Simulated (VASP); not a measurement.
# SiBi (P1) in VASP: single point with r2SCAN

Aim: the single point of SiBi with r2SCAN.

Everything below comes from runs of VASP 6.6.1. Logs are shortened: lines on timing, memory, paths and dates and some standing lists are left out, and cuts for length are marked.

### Step 1. Starting point

The typed cell holds 8 atoms: a = 8.306 Å, b = 3.950 Å, c = 6.016 Å, α = 89.80°, β = 89.16°, γ = 90.24°.

The cell was built by a generator and needn't be a form met in nature.

### Step 2. Single point, r2SCAN

File POSCAR:

```
SiBi
1.0
    8.3060482600     -0.0173095000      0.0608935500
   -0.0083942100      3.9501182600      0.0069884000
    0.0439598800      0.0104033700      6.0163231900
Si Bi
4 4
Direct
    0.0339920000      0.3293970000      0.5884090000
    0.4406210000      0.7458560000      0.0994780000
    0.5066950000      0.2695370000      0.8575670000
    0.9758620000      0.7709480000      0.4170280000
    0.1862640000      0.2550600000      0.0814490000
    0.3214370000      0.7937700000      0.6343050000
    0.6945810000      0.2959050000      0.3573320000
    0.8103930000      0.7884920000      0.8757920000
```

File INCAR.step1:

```
  PREC = Accurate
  ENCUT = 520
  ISMEAR = -1
  SIGMA = 0.1
  LREAL = False
  LASPH = True
  NELM = 100
  NBANDS = 48
  GGA = PE
  ALGO = Normal
  EDIFF = 1E-4
  LWAVE = True
  LCHARG = False
```

File INCAR.step2:

```
  PREC = Accurate
  ENCUT = 520
  EDIFF = 1E-6
  ISMEAR = -1
  SIGMA = 0.1
  LREAL = False
  LASPH = True
  NELM = 100
  ALGO = Normal
  ISIF = 2
  LWAVE = False
  LCHARG = False
  METAGGA = R2SCAN
  LMIXTAU = True
  NBANDS = 48
  ISTART = 1
```

File KPOINTS:

```
Automatic mesh
0
Gamma
  2 5 3
  0 0 0.5
```

Potentials or basis: VASP PAW PBE potentials, release 64 (Si, Bi_d).

Launch:

```sh
> cat potpaw_PBE.64/Si/POTCAR potpaw_PBE.64/Bi_d/POTCAR > POTCAR
> cp INCAR.step1 INCAR
> mpirun -np 1 vasp_std > vasp.out
> cp INCAR.step2 INCAR
> mpirun -np 1 vasp_std > vasp.out
```

OUTCAR:

```text
PREC = Accurate
   ENCUT = 520
   EDIFF = 1E-6
   ISMEAR = -1
   LREAL = False
   LASPH = True
   NELM = 100
   ISIF = 2
   METAGGA = R2SCAN
   ISTART = 1

 ion  position               nearest neighbor table
   1  0.034  0.329  0.588-   4 2.09   4 2.49   6 3.02   8 3.11   7 3.16   6 3.21   5 3.25   8 3.29
                             5 3.30
   2  0.441  0.746  0.099-   3 2.44   3 2.58   5 2.86   5 2.93   6 2.99   7 3.18   8 3.34   6 3.36
                             7 3.41
   3  0.507  0.270  0.858-   2 2.44   2 2.58   6 2.79   6 2.92   5 2.97   8 3.17   8 3.25   7 3.37
                             7 3.41
   4  0.976  0.771  0.417-   1 2.09   1 2.49   7 3.02   8 3.07   7 3.15   6 3.17   5 3.26   5 3.35

   5  0.186  0.255  0.081-   2 2.86   2 2.93   3 2.97   1 3.25   4 3.26   1 3.30   4 3.35   6 3.43
                             6 3.59   8 3.84
   6  0.321  0.794  0.634-   3 2.79   3 2.92   2 2.99   1 3.02   4 3.17   1 3.21   2 3.36   5 3.43
                             5 3.59
   7  0.695  0.296  0.357-   4 3.02   4 3.15   1 3.16   2 3.18   3 3.37   3 3.41   2 3.41   8 3.60
                             8 3.65   8 3.82   8 3.84
   8  0.810  0.788  0.876-   4 3.07   1 3.11   3 3.17   3 3.25   1 3.29   2 3.34   7 3.60   7 3.65
                             7 3.82   7 3.84   5 3.84

  LATTYP: Found a triclinic cell.
 ALAT       =     7.2088334014
 B/A-ratio  =     2.0420995583
 C/A-ratio  =     0.5479573658
 COS(alpha) =     0.0004792437
 COS(beta)  =     0.5508640392
 COS(gamma) =     0.6893509429

  Lattice vectors:

 A1 = (   0.0355656700,   3.9605216300,   6.0233115900)
 A2 = (   8.3939680200,   0.0034972400,  12.0935399300)
 A3 = (  -0.0083942100,   3.9501182600,   0.0069884000)

Analysis of symmetry for initial positions (statically):
=====================================================================
 Subroutine PRICEL returns:
 Original cell was already a primitive cell.

 Routine SETGRP: Setting up the symmetry group for a
 triclinic supercell.

 Subroutine GETGRP returns: Found  1 space group operations
 (whereof  1 operations were pure point group operations)
 out of a pool of  2 trial point group operations.

The static configuration has the point symmetry C_1 .

Analysis of symmetry for dynamics (positions and initial velocities):
=====================================================================
 Subroutine PRICEL returns:
 Original cell was already a primitive cell.

 Routine SETGRP: Setting up the symmetry group for a
 triclinic supercell.

 Subroutine GETGRP returns: Found  1 space group operations
 (whereof  1 operations were pure point group operations)
 out of a pool of  2 trial point group operations.

The dynamic configuration has the point symmetry C_1 .

 Subroutine INISYM returns: Found  1 space group operations
 (whereof  1 operations are pure point group operations),
 and found     1 'primitive' translations

----------------------------------------------------------------------------------------

                                     Primitive cell

  volume of cell :     197.3827

  direct lattice vectors                    reciprocal lattice vectors
     8.306048260 -0.017309500  0.060893550     0.120401185  0.000257416 -0.000880189
    -0.008394210  3.950118260  0.006988400     0.000530812  0.253158887 -0.000441639
     0.043959880  0.010403370  6.016323190    -0.001219244 -0.000296668  0.166223897

  length of vectors
     8.306289505  3.950133361  6.016492785     0.120404677  0.253159829  0.166228633

  position of ions in fractional coordinates (direct lattice)
     0.033992000  0.329397000  0.588409000
     0.440621000  0.745856000  0.099478000
     0.506695000  0.269537000  0.857567000
     0.975862000  0.770948000  0.417028000
     0.186264000  0.255060000  0.081449000
     0.321437000  0.793770000  0.634305000
     0.694581000  0.295905000  0.357332000
     0.810393000  0.788492000  0.875792000

  ion indices of the primitive-cell ions
   primitive index   ion index
                 1           1
                 2           2
                 3           3
                 4           4
                 5           5
                 6           6
                 7           7
                 8           8

----------------------------------------------------------------------------------------

 KPOINTS: Automatic mesh

Automatic generation of k-mesh.
 Grid dimensions read from file:
 generate k-points for:    2    5    3

 Generating k-lattice:

  Cartesian coordinates                     Fractional coordinates (reciprocal lattice)
     0.060200593  0.000128708 -0.000440094     0.500000000  0.000000000 -0.000000000
     0.000106162  0.050631777 -0.000088328     0.000000000  0.200000000  0.000000000
    -0.000406415 -0.000098889  0.055407966     0.000000000 -0.000000000  0.333333333

  Length of vectors
     0.060202339  0.050631966  0.055409544

  Shift w.r.t. Gamma in fractional coordinates (k-lattice)
     0.000000000  0.000000000  0.500000000

 Subroutine IBZKPT returns following result:
 ===========================================

 Found     16 irreducible k-points:

 Following reciprocal coordinates:
            Coordinates               Weight
  0.000000 -0.000000  0.166667      2.000000
  0.500000  0.000000  0.166667      2.000000
  0.000000  0.200000  0.166667      2.000000
  0.500000  0.200000  0.166667      2.000000
 -0.000000  0.400000  0.166667      2.000000
  0.500000  0.400000  0.166667      2.000000
[... 8 lines left out ...]
  0.000000  0.400000  0.500000      2.000000
  0.500000  0.400000  0.500000      2.000000
   k-points           NKPTS =     16   k-points in BZ     NKDIM =     16   number of bands    NBANDS=     48
   number of dos      NEDOS =    301   number of ions     NIONS =      8
   total plane-waves  NPLWV =  92160
   dimension x,y,z NGX =    64 NGY =   30 NGZ =   48
   dimension x,y,z NGXF=   128 NGYF=   60 NGZF=   96
   ions per type =               4   4
   NGX,Y,Z   is equivalent  to a cutoff of  12.81, 12.63, 13.26 a.u.
   NGXF,Y,Z  is equivalent  to a cutoff of  25.62, 25.25, 26.53 a.u.
 SYSTEM =  unknown system
   PREC   = accura    normal or accurate (medium, high low for compatibility)
   ISTART =      1    job   : 0-new  1-cont  2-samecut
   ICHARG =      0    charge: 1-file 2-atom 10-const
   ISPIN  =      1    spin polarized calculation?
   LNONCOLLINEAR =      F non collinear calculations
   LSORBIT =      F    spin-orbit coupling
   LASPH  =      T    aspherical Exc in radial PAW
   ENCUT  =  520.0 eV  38.22 Ry    6.18 a.u.  15.44  7.34 11.19*2*pi/ulx,y,z
   NELM   =    100;   NELMIN=  2; NELMDL=  0     # of ELM steps
   EDIFF  = 0.1E-05   stopping-criterion for ELM
   LREAL  =      F    real-space projection
   EDIFFG = 0.1E-04   stopping-criterion for IOM
   NSW    =      0    number of steps for IOM
   IBRION =     -1    ionic relax: 0-MD 1-quasi-New 2-CG
   NFREE  =      0    steps in history (QN), initial steepest desc. (CG)
   ISIF   =      2    stress and relaxation
   ISYM   =      2    0-nonsym 1-usesym 2-fastsym
   POTIM  = 0.5000    time-step for ionic-motion
   TEBEG  =    0.0;   TEEND  =   0.0 temperature during run
   PSTRESS=    0.0 pullay stress
   NELECT =      76.0000    total number of electrons
   NUPDOWN=      -1.0000    fix difference up-down
   EMIN   =  10.00;   EMAX   =-10.00  energy-range for DOS
   EFERMI =   0.00;   METHOD = LEGACY
   ISMEAR =    -1;   SIGMA  =   0.10  broadening in eV -4-tet -1-fermi 0-gaus
   EFERMI_NEDOS =   21; number of points for ismear=-14 and -15
   IALGO  =     38    algorithm
   IMIX   =      4    mixing-type and parameters
     AMIX     =   0.40;   BMIX     =  1.00
     AMIX_MAG =   1.60;   BMIX_MAG =  1.00
  volume/ion in A,a.u.               =      24.67       166.50
  Fermi-wavevector in a.u.,A,eV,Ry     =   1.190994  2.250653 19.299417  1.418467
  Thomas-Fermi vector in A             =   2.327066
   LORBIT       =      0    0 simple, 1 ext, 2 COOP (PROOUT), +10 PAW based schemes
   METAGGA = R2SCAN    functional components
   LHFCALC =     F    Hartree Fock is set to
   AEXX    =    0.0000 exact exchange contribution
   IVDW    =     0    specifies the selected vdW correction
   LEPSILON=     F    determine dielectric tensor
   LRPA    =     F    only Hartree local field effects (RPA)
 non-spin polarized calculation
  energy-cutoff  :      520.00
  volume of cell :      197.38
 maximum number of plane-waves:      5328
 NGX is ok and might be reduce to    64
   NGX = 31   NGY = 15   NGZ = 23

 number of electron      75.9999998 magnetization

 Free energy of the ion-electron system (eV)
  ---------------------------------------------------
  ext. energy  EPLUGINS =         0.00000000
  ---------------------------------------------------
  free energy    TOTEN  =      -263.60681888 eV

  energy without entropy =     -263.46452960  energy(sigma->0) =     -263.53567424

 E-fermi :   7.6587     XC(G=0): -10.8723

 val. band max:        7.6568782194   @ k =   0.0000   0.4000   0.5000
 cond. band min:       7.7093324773   @ k =   0.0000  -0.0000   0.5000
 fundamental gap:      0.0524542579
 Fermi energy:         7.6586973719

 k-point     1 :       0.0000   -0.0000    0.1667
  band No.  band energies     occupation
      1     -16.1885      2.00000
      2     -16.1752      2.00000
      3     -16.1604      2.00000
      4     -16.1538      2.00000
      5     -16.1370      2.00000
      6     -16.1303      2.00000
[... 40 lines left out ...]
     47      11.1877      0.00000
     48      11.3809      0.00000

 k-point     2 :       0.5000    0.0000    0.1667
  band No.  band energies     occupation
      1     -16.1885      2.00000
      2     -16.1750      2.00000
      3     -16.1612      2.00000
      4     -16.1532      2.00000
      5     -16.1375      2.00000
      6     -16.1307      2.00000
[... 40 lines left out ...]
     47      11.2963      0.00000
     48      11.4162      0.00000

 k-point     3 :       0.0000    0.2000    0.1667
  band No.  band energies     occupation
      1     -16.1971      2.00000
      2     -16.1671      2.00000
      3     -16.1624      2.00000
      4     -16.1458      2.00000
      5     -16.1382      2.00000
      6     -16.1308      2.00000
[... 40 lines left out ...]
     47      11.1650      0.00000
     48      11.9211      0.00000

 k-point     4 :       0.5000    0.2000    0.1667
  band No.  band energies     occupation
      1     -16.1971      2.00000
      2     -16.1673      2.00000
      3     -16.1622      2.00000
      4     -16.1458      2.00000
      5     -16.1380      2.00000
      6     -16.1326      2.00000
[... 550 lines left out ...]
     47      10.9589      0.00000
     48      11.1814      0.00000

 k-point    15 :       0.0000    0.4000    0.5000
  band No.  band energies     occupation
      1     -16.1982      2.00000
      2     -16.1825      2.00000
      3     -16.1596      2.00000
      4     -16.1424      2.00000
      5     -16.1372      2.00000
      6     -16.1350      2.00000
[... 40 lines left out ...]
     47      10.8948      0.00000
     48      11.6566      0.00000

 k-point    16 :       0.5000    0.4000    0.5000
  band No.  band energies     occupation
      1     -16.1978      2.00000
      2     -16.1822      2.00000
      3     -16.1604      2.00000
      4     -16.1432      2.00000
      5     -16.1369      2.00000
      6     -16.1345      2.00000
[... 40 lines left out ...]
     47      11.5255      0.00000
     48      11.9482      0.00000

------------------------ aborting loop because EDIFF is reached ----------------------------------------

  FORCE on cell =-STRESS in cart. coord.  units (eV):
  Direction    XX          YY          ZZ          XY          YZ          ZX
  --------------------------------------------------------------------------------------
  -------------------------------------------------------------------------------------
  Total        3.8583992      1.7560959      1.8846384     -0.9196515     -2.9008457      2.2578451
  in kB       31.3190493     14.2544234     15.2978167     -7.4649125    -23.5464829     18.3271764
  external PRESSURE =      20.2904298 kB  Pullay stress =       0.0000000 kB

 VOLUME and BASIS-vectors are now :
 -----------------------------------------------------------------------------
  energy-cutoff  :      520.00
  volume of cell :      197.38
      direct lattice vectors                 reciprocal lattice vectors
     8.306048260 -0.017309500  0.060893550     0.120401185  0.000257416 -0.000880189
    -0.008394210  3.950118260  0.006988400     0.000530812  0.253158887 -0.000441639
     0.043959880  0.010403370  6.016323190    -0.001219244 -0.000296668  0.166223897

 POSITION                                       TOTAL-FORCE (eV/Angst)
 -----------------------------------------------------------------------------------
      0.30544      1.30669      3.54443         0.767254     -3.117852      2.064472
      3.65793      2.93963      0.63054         0.401196      0.121316      0.445074
      4.24407      1.06485      5.19214         0.972590     -0.094435      0.029511
      8.11742      3.03278      2.57379        -1.328825      3.178874     -2.088400
      1.54856      1.00514      0.50315        -0.898226     -0.221382      0.172819
      2.69109      3.13652      3.84130        -0.041374      0.093602     -0.709346
      5.78245      1.16055      2.19419        -0.025008      0.042007     -0.060637
      6.76304      3.10972      5.32391         0.152393     -0.002131      0.146507
 -----------------------------------------------------------------------------------
    total drift:                               -0.000192      0.000221      0.000361

  FREE ENERGIE OF THE ION-ELECTRON SYSTEM (eV)
  ---------------------------------------------------
  free  energy   TOTEN  =      -263.6068188773 eV

  energy  without entropy=     -263.4645296031  energy(sigma->0) =     -263.53567424
```

It took 5.2 min on 1 thread of Intel Xeon Platinum 8488C (Sapphire Rapids), shared host; peak memory 0.37 GiB.

What came out:

* Free energy: -263.6068 eV
* Pressure: 2.0 GPa
* Largest force: 4.029 eV/Å
* Band gap on the k mesh: none (metal or under the smearing width)

Forces in eV/Å, atoms in the order of the input:
```
Si   0.767 -3.118  2.064
Si   0.401  0.121  0.445
Si   0.973 -0.094  0.030
Si  -1.329  3.179 -2.088
Bi  -0.898 -0.221  0.173
Bi  -0.041  0.094 -0.709
Bi  -0.025  0.042 -0.061
Bi   0.152 -0.002  0.147
```

Stress tensor (GPa, compression positive):
```
 3.13 -0.75  1.83
-0.75  1.43 -2.35
 1.83 -2.35  1.53
```

Levels at points of the mesh, in eV from the Fermi level:
```
           k point  band 35  band 36  band 37  band 38  band 39  band 40  band 41  band 42
(0.00, 0.00, 0.50)    -1.15    -0.61    -0.18     0.05     0.26     0.27     0.70     0.96
(0.50, 0.00, 0.50)    -0.96    -0.82    -0.42    -0.16     0.34     0.68     1.29     1.64
```

Caveat: the k mesh is coarse (spacing up to 0.38 Å⁻¹), so the values aren't converged; the PAW data sets were made with another functional, which shifts forces and pressure a little; spin-orbit coupling is left out, which moves the levels of the heavy elements.
